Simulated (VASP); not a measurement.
All values below come from PBE GGA, VASP's PBE PAW potentials (set 64) (plane waves; VASP).

VASP ran on this input.

### POSCAR
```
Li54H
1
   10.3114299576    -0.0000000000     0.0000000000
   -0.0000000000    10.3114299576     0.0000000000
   -0.0000000000     0.0000000000    10.3114299576
Li H
54 1
Direct
  0.0002910000   0.0011930000  -0.0011980000
  0.3333950000   0.0022520000   0.0022710000
  0.6645210000  -0.0016780000  -0.0025700000
 -0.0003390000   0.3306390000  -0.0002470000
  0.0008550000  -0.0012690000   0.3343430000
  0.1671870000   0.1639390000   0.1670040000
  0.3319540000   0.3328470000  -0.0012410000
  0.3344400000  -0.0003410000   0.3313670000
  0.5002560000   0.1682730000   0.1655570000
  0.6650730000   0.3326910000   0.0025010000
  0.6693940000   0.0009880000   0.3356420000
  0.8353150000   0.1659670000   0.1643300000
  0.0008790000   0.6669980000  -0.0007930000
 -0.0015760000   0.3327980000   0.3331550000
  0.1653440000   0.4988070000   0.1664240000
  0.3353990000   0.6671610000  -0.0012410000
 -0.0012720000  -0.0002600000   0.6649780000
  0.1649550000   0.1667470000   0.4976350000
  0.3332390000   0.3325440000   0.3345240000
  0.5014140000   0.5010950000   0.1677510000
  0.6659420000   0.6676300000  -0.0009180000
  0.3337500000  -0.0009980000   0.6663520000
  0.4974870000   0.1651920000   0.5027030000
  0.6651230000   0.3344310000   0.3341960000
  0.8346170000   0.4998570000   0.1672210000
  0.6641850000  -0.0024500000   0.6649420000
  0.8313380000   0.1643750000   0.4978760000
  0.0003050000   0.6648780000   0.3359240000
  0.1677070000   0.8335680000   0.1678540000
 -0.0013530000   0.3357790000   0.6686100000
  0.1679640000   0.4998870000   0.5019600000
  0.3347360000   0.6675850000   0.3357060000
  0.5007660000   0.8325650000   0.1669700000
  0.1649270000   0.1649020000   0.8346270000
  0.3349660000   0.3360390000   0.6686780000
  0.5002500000   0.4976490000   0.4999360000
  0.6691190000   0.6683150000   0.3332480000
  0.8330770000   0.8317170000   0.1648170000
  0.4975570000   0.1689150000   0.8341370000
  0.6646230000   0.3328410000   0.6640830000
  0.8316680000   0.5013220000   0.5008660000
  0.8332130000   0.1653760000   0.8342060000
  0.0026160000   0.6662970000   0.6642030000
  0.1641320000   0.8309430000   0.5026340000
  0.1669000000   0.5019340000   0.8314420000
  0.3319600000   0.6677670000   0.6689340000
  0.4990870000   0.8308390000   0.5020870000
  0.4988020000   0.5013820000   0.8313740000
  0.6677840000   0.6686230000   0.6679680000
  0.8325260000   0.8346320000   0.4979340000
  0.8322660000   0.4995390000   0.8354950000
  0.1646820000   0.8355120000   0.8350470000
  0.5027030000   0.8325750000   0.8316420000
  0.8318470000   0.8352120000   0.8359990000
  0.3344730000   0.4165660000   0.4987800000
```

### KPOINTS
```
Automatic mesh
0
Monkhorst-Pack
2 2 2
0 0 0
```

### INCAR
```
SYSTEM = Li54H
PREC = Normal; ENCUT = 400; LREAL = Auto
LASPH = .TRUE.; ISYM = 0
EDIFF = 1E-5; NELM = 100; NELMIN = 4
ALGO = Fast
ISMEAR = 1; SIGMA = 0.1
GGA = PE
IBRION = 2; NSW = 60; ISIF = 2
EDIFFG = -0.03
LWAVE = .FALSE.; LCHARG = .FALSE.
```

POTCAR, in this order: Li H (PBE.64 set). Program: vasp_std.

The run wrote:

### OSZICAR
```
       N       E                     dE             d eps       ncg     rms          rms(c)
DAV:   1    -0.423892218177E+02   -0.42389E+02   -0.11759E+04   440   0.544E+02
DAV:   2    -0.101893697948E+03   -0.59504E+02   -0.54769E+02   524   0.602E+01
DAV:   3    -0.106167800991E+03   -0.42741E+01   -0.40596E+01   536   0.138E+01
DAV:   4    -0.106283217380E+03   -0.11542E+00   -0.11437E+00   512   0.262E+00
DAV:   5    -0.106285638876E+03   -0.24215E-02   -0.24201E-02   522   0.396E-01    0.346E+00
RMM:   6    -0.105679020543E+03    0.60662E+00   -0.67005E-01   472   0.989E-01    0.164E+00
RMM:   7    -0.105547986565E+03    0.13103E+00   -0.46734E-01   476   0.973E-01    0.522E-01
RMM:   8    -0.105541237039E+03    0.67495E-02   -0.25849E-02   440   0.366E-01    0.332E-01
RMM:   9    -0.105540346205E+03    0.89083E-03   -0.74712E-03   448   0.206E-01    0.143E-01
RMM:  10    -0.105540460141E+03   -0.11394E-03   -0.21018E-03   440   0.117E-01    0.292E-02
RMM:  11    -0.105540494541E+03   -0.34399E-04   -0.45079E-04   473   0.570E-02    0.152E-02
RMM:  12    -0.105540486274E+03    0.82667E-05   -0.10655E-04   443   0.288E-02    0.538E-03
RMM:  13    -0.105540488103E+03   -0.18294E-05   -0.29211E-05   349   0.153E-02
   1 F= -.10554049E+03 E0= -.10553618E+03  d E =-.105540E+03
       N       E                     dE             d eps       ncg     rms          rms(c)
DAV:   1    -0.105566439267E+03   -0.25953E-01   -0.44386E-02   496   0.490E-01    0.742E-02
RMM:   2    -0.105566129151E+03    0.31012E-03   -0.34277E-03   440   0.143E-01    0.412E-02
RMM:   3    -0.105566045865E+03    0.83286E-04   -0.55048E-04   440   0.659E-02    0.193E-02
RMM:   4    -0.105566038410E+03    0.74549E-05   -0.24662E-04   444   0.344E-02    0.486E-03
RMM:   5    -0.105566040650E+03   -0.22399E-05   -0.32516E-05   346   0.174E-02
   2 F= -.10556604E+03 E0= -.10556160E+03  d E =-.255525E-01
       N       E                     dE             d eps       ncg     rms          rms(c)
DAV:   1    -0.105627283490E+03   -0.61245E-01   -0.41113E-01   440   0.147E+00    0.229E-01
RMM:   2    -0.105624335094E+03    0.29484E-02   -0.31249E-02   440   0.432E-01    0.129E-01
RMM:   3    -0.105623533036E+03    0.80206E-03   -0.56008E-03   444   0.200E-01    0.545E-02
RMM:   4    -0.105623423476E+03    0.10956E-03   -0.15710E-03   440   0.963E-02    0.132E-02
RMM:   5    -0.105623448283E+03   -0.24807E-04   -0.35111E-04   455   0.535E-02    0.815E-03
RMM:   6    -0.105623454552E+03   -0.62692E-05   -0.72890E-05   435   0.246E-02
   3 F= -.10562345E+03 E0= -.10561889E+03  d E =-.829664E-01
       N       E                     dE             d eps       ncg     rms          rms(c)
DAV:   1    -0.105656113813E+03   -0.32666E-01   -0.17470E+00   440   0.298E+00    0.483E-01
RMM:   2    -0.105643091541E+03    0.13022E-01   -0.12515E-01   440   0.869E-01    0.281E-01
RMM:   3    -0.105639121692E+03    0.39698E-02   -0.24475E-02   444   0.404E-01    0.111E-01
RMM:   4    -0.105638636615E+03    0.48508E-03   -0.60584E-03   440   0.189E-01    0.277E-02
RMM:   5    -0.105638729157E+03   -0.92542E-04   -0.13913E-03   454   0.106E-01    0.160E-02
RMM:   6    -0.105638756042E+03   -0.26885E-04   -0.30788E-04   463   0.494E-02    0.853E-03
RMM:   7    -0.105638761858E+03   -0.58156E-05   -0.57268E-05   410   0.213E-02
   4 F= -.10563876E+03 E0= -.10563496E+03  d E =-.982738E-01
       N       E                     dE             d eps       ncg     rms          rms(c)
DAV:   1    -0.105653705529E+03   -0.14949E-01   -0.31835E-01   440   0.126E+00    0.222E-01
RMM:   2    -0.105650875192E+03    0.28303E-02   -0.20738E-02   440   0.354E-01    0.121E-01
RMM:   3    -0.105650150566E+03    0.72463E-03   -0.42810E-03   444   0.165E-01    0.431E-02
RMM:   4    -0.105650076570E+03    0.73995E-04   -0.10550E-03   440   0.792E-02    0.114E-02
RMM:   5    -0.105650093862E+03   -0.17292E-04   -0.25179E-04   456   0.445E-02    0.750E-03
RMM:   6    -0.105650097396E+03   -0.35341E-05   -0.49322E-05   413   0.203E-02
   5 F= -.10565010E+03 E0= -.10564584E+03  d E =-.109609E+00
       N       E                     dE             d eps       ncg     rms          rms(c)
DAV:   1    -0.105650208550E+03   -0.11469E-03   -0.18786E-03   482   0.980E-02    0.165E-02
RMM:   2    -0.105650192133E+03    0.16417E-04   -0.11959E-04   440   0.266E-02    0.911E-03
RMM:   3    -0.105650187862E+03    0.42706E-05   -0.23946E-05   267   0.120E-02    0.333E-03
RMM:   4    -0.105650187391E+03    0.47161E-06   -0.53964E-06   234   0.548E-03
   6 F= -.10565019E+03 E0= -.10564596E+03  d E =-.109699E+00
       N       E                     dE             d eps       ncg     rms          rms(c)
DAV:   1    -0.105655731065E+03   -0.55432E-02   -0.22551E-02   440   0.372E-01    0.422E-02
RMM:   2    -0.105655592728E+03    0.13834E-03   -0.77467E-04   440   0.698E-02    0.173E-02
RMM:   3    -0.105655581465E+03    0.11263E-04   -0.15234E-04   440   0.379E-02    0.841E-03
RMM:   4    -0.105655579668E+03    0.17966E-05   -0.40480E-05   426   0.178E-02
   7 F= -.10565558E+03 E0= -.10565126E+03  d E =-.539228E-02
       N       E                     dE             d eps       ncg     rms          rms(c)
DAV:   1    -0.105666507006E+03   -0.10926E-01   -0.20258E-01   440   0.112E+00    0.126E-01
RMM:   2    -0.105665295366E+03    0.12116E-02   -0.69446E-03   440   0.209E-01    0.522E-02
RMM:   3    -0.105665197551E+03    0.97816E-04   -0.13753E-03   440   0.114E-01    0.254E-02
RMM:   4    -0.105665182211E+03    0.15340E-04   -0.36515E-04   440   0.538E-02    0.103E-02
RMM:   5    -0.105665188863E+03   -0.66517E-05   -0.11340E-04   442   0.344E-02    0.377E-03
RMM:   6    -0.105665192204E+03   -0.33414E-05   -0.36336E-05   394   0.176E-02
   8 F= -.10566519E+03 E0= -.10566066E+03  d E =-.150048E-01
       N       E                     dE             d eps       ncg     rms          rms(c)
DAV:   1    -0.105666720034E+03   -0.15312E-02   -0.46581E-02   475   0.534E-01    0.603E-02
RMM:   2    -0.105666446184E+03    0.27385E-03   -0.16030E-03   440   0.101E-01    0.250E-02
RMM:   3    -0.105666423920E+03    0.22264E-04   -0.31741E-04   440   0.550E-02    0.122E-02
RMM:   4    -0.105666420490E+03    0.34297E-05   -0.84483E-05   440   0.259E-02
   9 F= -.10566642E+03 E0= -.10566181E+03  d E =-.162331E-01
       N       E                     dE             d eps       ncg     rms          rms(c)
DAV:   1    -0.105669488846E+03   -0.30649E-02   -0.85240E-02   440   0.634E-01    0.729E-02
RMM:   2    -0.105669388808E+03    0.10004E-03   -0.12756E-03   440   0.905E-02    0.410E-02
RMM:   3    -0.105669354650E+03    0.34158E-04   -0.25495E-04   448   0.455E-02    0.202E-02
RMM:   4    -0.105669348293E+03    0.63577E-05   -0.90152E-05   439   0.226E-02
  10 F= -.10566935E+03 E0= -.10566468E+03  d E =-.292780E-02
```

OUTCAR:
```
------------------------ aborting loop because EDIFF is reached ----------------------------------------
  FORCE on cell =-STRESS in cart. coord.  units (eV):
  Direction    XX          YY          ZZ          XY          YZ          ZX
  --------------------------------------------------------------------------------------
  Total        0.7955268      0.3564389      0.8417729      0.0057102      0.0156529      0.0011958
  in kB        1.1625422      0.5208815      1.2301238      0.0083446      0.0228743      0.0017475
  external PRESSURE =       0.9711825 kB  Pullay stress =       0.0000000 kB
  volume of cell :     1096.37
      direct lattice vectors                 reciprocal lattice vectors
    10.311429958  0.000000000  0.000000000     0.096979760  0.000000000  0.000000000
     0.000000000 10.311429958  0.000000000     0.000000000  0.096979760  0.000000000
     0.000000000  0.000000000 10.311429958     0.000000000  0.000000000  0.096979760
 POSITION                                       TOTAL-FORCE (eV/Angst)
 -----------------------------------------------------------------------------------
     10.29191      0.00081      0.00263         0.014045      0.018229     -0.001741
      3.44391     10.29120      0.00406        -0.007742      0.009659      0.002792
      6.88683      0.00267      0.00065        -0.013395      0.007288     -0.001281
     10.30150      3.42162     10.30866        -0.009803     -0.012790      0.002806
      0.00667     10.30183      3.42609         0.001148      0.000417     -0.005943
      1.75140      1.74633      1.74535         0.005979      0.004016     -0.002999
      3.43237      3.44741     10.30789         0.001575      0.002105     -0.000545
      3.44205      0.00096      3.44184        -0.004840      0.001218     -0.004561
      5.12367      1.75402      1.74443        -0.003679      0.003616     -0.002896
      6.88052      3.42881      0.00360         0.004286     -0.013504      0.001019
      6.86134     10.31015      3.42650         0.005807     -0.004276     -0.002596
      8.58802      1.68401      1.71028         0.003936      0.002986      0.010744
     10.30751      6.89760     10.31090         0.004115      0.004159     -0.001136
     10.27830      3.43229      3.42252        -0.001157      0.001904     -0.003221
      1.69999      5.15833      1.69326        -0.000798     -0.002097     -0.005605
      3.43881      6.88633     10.31053        -0.000325      0.008321     -0.002407
     10.30455      0.00176      6.87690         0.004401     -0.005915      0.010737
      1.68361      1.67913      5.15926        -0.007260     -0.001468     -0.007574
      3.43906      3.49041      3.53916        -0.002331     -0.000289      0.013548
      5.16918      5.16772      1.69369         0.003618     -0.004665     -0.004367
      6.87840      6.90314     10.30963        -0.008565      0.004918      0.001093
      3.42745      0.00688      6.88404         0.008412     -0.003431     -0.007870
      5.17547      1.67842      5.15922         0.014549      0.003823     -0.000986
      6.90192      3.43316      3.42286        -0.001813      0.009498      0.002742
      8.59108      5.16318      1.70504        -0.000296      0.006952     -0.005787
      6.85820     10.30719      6.87758         0.002323     -0.006453      0.007331
      8.58863      1.71392      5.15526        -0.002164     -0.019450     -0.004260
      0.02117      6.83709      3.47428        -0.004835     -0.001649     -0.001586
      1.71432      8.58282      1.72754        -0.011498      0.011611      0.000309
     10.27541      3.43654      6.89350         0.001614      0.000598      0.002692
      1.82591      5.09740      5.15702         0.013926      0.002850      0.004411
      3.43456      6.90856      3.41119         0.004908      0.003635     -0.008316
      5.16874      8.59231      1.73094         0.002916      0.002230     -0.003450
      1.74526      1.74937      8.56101         0.004292      0.005099      0.011713
      3.43088      3.49085      6.76975         0.005817     -0.000679     -0.007767
      5.05086      5.10734      5.16335        -0.014265     -0.005438     -0.000383
      6.85980      6.84479      3.46718        -0.000083     -0.005680     -0.001605
      8.59774      8.59099      1.68875        -0.005207     -0.014812      0.019157
      5.11801      1.75099      8.56772         0.000585      0.001937      0.005096
      6.90167      3.42597      6.89468         0.000268      0.005528     -0.004679
      8.58574      5.15426      5.16343         0.004057     -0.011142     -0.004172
      8.57735      1.68323      8.59824         0.010343     -0.001053     -0.003676
      0.01139      6.84797      6.85308         0.006802     -0.008823     -0.007586
      1.71482      8.58085      5.16164        -0.007104     -0.002689      0.001716
      1.69836      5.16541      8.62091         0.000942     -0.004238     -0.000286
      3.43488      6.91960      6.91568         0.000632     -0.000132      0.006341
      5.16224      8.56942      5.15794        -0.004261      0.003589      0.002281
      5.17988      5.15934      8.61519        -0.006743      0.000168      0.003298
      6.86368      6.84499      6.84865        -0.005128     -0.002905      0.000556
      8.59088      8.61444      5.15279        -0.002415     -0.004199     -0.001757
      8.58668      5.15916      8.61502         0.004061      0.008777      0.005750
      1.70432      8.60646      8.59340        -0.009910     -0.000124     -0.001612
      5.15857      8.59727      8.58670         0.014820      0.003966      0.001392
      8.59330      8.59422      8.61439        -0.005714     -0.010041     -0.007932
      3.44211      4.28632      5.15388        -0.008845      0.008846      0.003055
 -----------------------------------------------------------------------------------
    total drift:                                0.009772      0.011139      0.014565
  FREE ENERGIE OF THE ION-ELECTRON SYSTEM (eV)
  ---------------------------------------------------
  free  energy   TOTEN  =      -105.6693482927 eV

  energy  without entropy=     -105.6553305465  energy(sigma->0) =     -105.66467571

 reached required accuracy - stopping structural energy minimisation
```
(Selected blocks of OUTCAR.)

### CONTCAR
```
Li54H
   1.00000000000000
    10.3114299575999997    0.0000000000000000    0.0000000000000000
     0.0000000000000000   10.3114299575999997    0.0000000000000000
     0.0000000000000000    0.0000000000000000   10.3114299575999997
  Li              H
    54     1
Direct
     0.9981071712373639    0.0000783721623050    0.0002547692041931
     0.3339899440290202    0.9980376702798832    0.0003934959351190
     0.6678826825557977    0.0002590816943708    0.0000634771880637
     0.9990371988580228    0.3318282327507021    0.9997315543048259
     0.0006469017184875    0.9990685899470452    0.3322616208248849
     0.1698499266908962    0.1693587301144808    0.1692635428669387
     0.3328703380143783    0.3343294057915331    0.9996570120625383
     0.3338089854901458    0.0000934461569185    0.3337892818826874
     0.4968924445143499    0.1701048986857863    0.1691741887683708
     0.6672707161036545    0.3325252937086930    0.0003496053555798
     0.6654108301529887    0.9998757701176418    0.3323016024737083
     0.8328643654192521    0.1633146436069494    0.1658626935764551
     0.9996198752768570    0.6689275585877485    0.9999482307821451
     0.9967870293077643    0.3328623476039723    0.3319148809510634
     0.1648642008095877    0.5002537943880454    0.1642121598562034
     0.3334948398046689    0.6678342248148554    0.9999128560834052
     0.9993330978294146    0.0001706026168635    0.6669202270581445
     0.1632761533873081    0.1628419055258154    0.5003435783895448
     0.3335190933754075    0.3384994359716834    0.3432268617951721
     0.5013053504431718    0.5011644910453725    0.1642536418541742
     0.6670652078379334    0.6694647519280303    0.9998257745207272
     0.3323933349581024    0.0006672271048647    0.6676125748185698
     0.5019159505822257    0.1627725469276891    0.5003397653076295
     0.6693462703027527    0.3329467005436775    0.3319478587024803
     0.8331610491640018    0.5007241072955929    0.1653540219097014
     0.6651070139245263    0.9995885906168032    0.6669861766382336
     0.8329229577498811    0.1662155802974125    0.4999555655766696
     0.0020529313870460    0.6630597148436246    0.3369353036103596
     0.1662548248527428    0.8323598176534605    0.1675366776356483
     0.9965065036215219    0.3332751307663185    0.6685303135107749
     0.1770766253725088    0.4943447054136370    0.5001267638051418
     0.3330831765965369    0.6699906010653059    0.3308163681110917
     0.5012632231123804    0.8332803359720460    0.1678664498439859
     0.1692551630446268    0.1696530367879387    0.8302446140503461
     0.3327261342476328    0.3385417539468931    0.6565287490911693
     0.4898313466326104    0.4953088421890934    0.5007401624215102
     0.6652613880192834    0.6638065178796230    0.3362463152703671
     0.8338072255503838    0.8331523844169164    0.1637747573894562
     0.4963431320629236    0.1698107953254759    0.8308955090097283
     0.6693220797730576    0.3322502255794021    0.6686448279899337
     0.8326428846547239    0.4998586482330764    0.5007482333960102
     0.8318289486076424    0.1632388153415241    0.8338554733793806
     0.0011041290974972    0.6641143226778473    0.6646099839697676
     0.1663028508280690    0.8321684098228088    0.5005741794512727
     0.1647069703636937    0.5009400458078365    0.8360536614404490
     0.3331135475475816    0.6710612165782337    0.6706806019941902
     0.5006328070967819    0.8310603938478904    0.5002155001647622
     0.5023431747843584    0.5003517320717323    0.8354985756315370
     0.6656383704174004    0.6638258500688370    0.6641800622292794
     0.8331411942610726    0.8354267006615819    0.4997159164980865
     0.8327343585947132    0.5003336742041734    0.8354826699432268
     0.1652842817513342    0.8346528861175525    0.8333860555652128
     0.5002769159787367    0.8337613261989776    0.8327365244995424
     0.8333766463691157    0.8334652714840354    0.8354216906232454
     0.3338152358360753    0.4156858447594082    0.4998220407872889
```

**OUTCAR**
```
 val. band max:        0.4008438697   @ k =  -0.2500   0.2500   0.2500

 cond. band min:       0.6394769166   @ k =  -0.2500  -0.2500   0.2500


 Fermi energy:         0.5971797873

 k-point     1 :       0.2500    0.2500    0.2500
  band No.  band energies     occupation
      1      -4.2480      2.00000
      2      -2.8896      2.00000
      3      -2.4503      2.00000
      4      -2.4363      2.00000
      5      -2.2489      2.00000
      6      -1.9247      2.00000
      7      -1.9099      2.00000
      8      -1.7288      2.00000
      9      -1.3834      2.00000
     10      -1.3781      2.00000
     11      -1.3619      2.00000
     12      -1.1720      2.00000
     13      -0.8744      2.00000
     14      -0.8728      2.00000
     15      -0.8722      2.00000
     16      -0.8623      2.00000
     17      -0.8538      2.00000
     18      -0.5608      2.00000
     19      -0.3401      2.00000
     20      -0.3349      2.00000
     21      -0.1684      2.00000
     22       0.0512      2.00000
     23       0.0632      2.00000
     24       0.1453      2.00000
     25       0.2567      2.00002
     26       0.2627      2.00002
     27       0.3993      2.01712
     28       0.6423      0.31524
     29       0.6479      0.25205
     30       0.6546      0.18371
     31       0.6632      0.10959
     32       0.6645      0.09991
     33       0.6734      0.04035
     34       0.6782      0.01472
     35       0.6945     -0.04417
     36       0.8502     -0.00202
     37       0.9079     -0.00010
     38       0.9119     -0.00008
     39       1.1284     -0.00000
     40       1.1796     -0.00000
     41       1.1977     -0.00000
     42       1.5174     -0.00000
     43       1.6043     -0.00000
     44       1.6075     -0.00000
     45       1.7241     -0.00000
     46       2.0999     -0.00000
     47       2.2806     -0.00000
     48       2.2841     -0.00000
     49       2.3872     -0.00000
     50       2.4377     -0.00000
     51       2.4471     -0.00000
...
```

The cell was held fixed, and only the atoms were relaxed. It is a metal, with partly filled bands from band 28 up: the printed band edges only mark a spacing between levels on the coarse 2×2×2 mesh, not a band gap.

The cell is a supercell with a defect, built from Li (bcc): H on a tetrahedral interstitial site, relaxed as an end point of a hop between interstitial sites. The run is not spin-polarised, so no state with unpaired spins was tried.
